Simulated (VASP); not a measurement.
Computed with PBE GGA, VASP's PBE PAW potentials (set 64) (plane waves; VASP).

VASP ran on this input.

**INCAR**
```
! general
SYSTEM   =  MnSi
PREC     =  Accurate
ENCUT    =  300   ! plane-wave cut-off (eV)
LREAL    =  .False.   ! projection in real space or not
LASPH    =  .True.

! electronic loop
EDIFF    =  1E-6   ! SCF stop (eV)
NELM     =  100   ! most electronic steps
ALGO     =  Normal   ! blocked Davidson
LMAXMIX  =  4   ! l cut-off of mixed one-centre charges

! smearing
ISMEAR   =  0
SIGMA    =  0.136

! functional
GGA      =  PE

! spin
ISPIN    =  2

! ions
ISIF     =  2

! output
LWAVE    =  .False.
LCHARG   =  .False.
LORBIT   =  11
```

### POSCAR
```
MnSi
1
    4.4842500000     0.0000000000     0.0000000000
    0.0000000000     4.4842500000     0.0000000000
    0.0000000000     0.0000000000     4.4842500000
Mn Si
4 4
Direct
  0.3635400000   0.1364600000   0.8635400000
  0.1364600000   0.8635400000   0.3635400000
  0.8635400000   0.3635400000   0.1364600000
  0.6364600000   0.6364600000   0.6364600000
  0.6542200000   0.8457800000   0.1542200000
  0.8457800000   0.1542200000   0.6542200000
  0.1542200000   0.6542200000   0.8457800000
  0.3457800000   0.3457800000   0.3457800000
```

KPOINTS:
```
Automatic mesh
0
Gamma
8 8 8
0 0 0
```

POTCAR, in this order: Mn_pv Si (PBE.64 set). Program: vasp_std. The INCAR's line for the spin-polarised start is left out here.

**Question.** What will the output report for the number of irreducible k-points (NKPTS), largest plane-wave count, number of space-group operations, FFT grid (NGX, NGY, NGZ)?

**Answer.** 
```yaml
number of irreducible k-points (NKPTS): 45
largest_plane_wave_count: 1080
number_of_space_group_operations: 12
FFT grid (NGX, NGY, NGZ): 28 × 28 × 28
```

The structure comes from a computed database's MnSi entry; how it stands against other phases isn't given here. The cell was not relaxed at this level.
